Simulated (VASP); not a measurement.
OSZICAR of a VASP run on ZrO2 (space group P4_2/nmc):

OSZICAR:
```
       N       E                     dE             d eps       ncg     rms          rms(c)
DAV:   1     0.403042868080E+03    0.40304E+03   -0.24345E+04  3368   0.145E+03
DAV:   2    -0.414397979054E+02   -0.44448E+03   -0.43451E+03  4608   0.423E+02
DAV:   3    -0.646723846257E+02   -0.23233E+02   -0.23172E+02  4828   0.944E+01
DAV:   4    -0.658570340148E+02   -0.11846E+01   -0.11839E+01  4812   0.171E+01
DAV:   5    -0.658786732455E+02   -0.21639E-01   -0.21638E-01  4224   0.237E+00    0.361E+01
DAV:   6    -0.525110946768E+02    0.13368E+02   -0.65671E+01  4028   0.550E+01    0.150E+01
DAV:   7    -0.527037316835E+02   -0.19264E+00   -0.51623E+00  4728   0.126E+01    0.705E+00
DAV:   8    -0.526838861626E+02    0.19846E-01   -0.58636E-01  4096   0.533E+00    0.179E+00
DAV:   9    -0.526781233524E+02    0.57628E-02   -0.19476E-01  3916   0.255E+00    0.723E-01
DAV:  10    -0.526784070027E+02   -0.28365E-03   -0.50868E-02  3640   0.168E+00    0.485E-01
DAV:  11    -0.526774123366E+02    0.99467E-03   -0.89617E-03  3700   0.667E-01    0.923E-02
DAV:  12    -0.526774308377E+02   -0.18501E-04   -0.47494E-04  4636   0.133E-01    0.296E-02
DAV:  13    -0.526774209341E+02    0.99036E-05   -0.55759E-05  3964   0.443E-02    0.656E-03
DAV:  14    -0.526774218190E+02   -0.88493E-06   -0.25118E-06  2888   0.997E-03
   1 F= -.52677422E+02 E0= -.52677422E+02  d E =-.128676-105
```

### Question
Which electronic solver shows in the log?

### Answer
It is blocked Davidson (ALGO = Normal, or the opening steps of other solvers). The INCAR had ALGO = Normal.

### Question
Can the final energy be trusted as converged?

### Answer
The run converged. It stopped with EDIFF = 1E-6, NELM = 100 (PBE GGA + U (Dudarev), plane waves, VASP's PBE PAW potentials (set 64)).

The structure comes from a computed database's ZrO2 entry (P4_2/nmc); how it stands against other phases isn't given here. The cell was not relaxed at this level. The run is one of a series of settings (LDAU = .TRUE., LDAUJ = 0 0, LDAUL = 2 -1, LDAUTYPE = 2, LDAUU = 4.0 0 against the base run), some of them coarse on purpose.
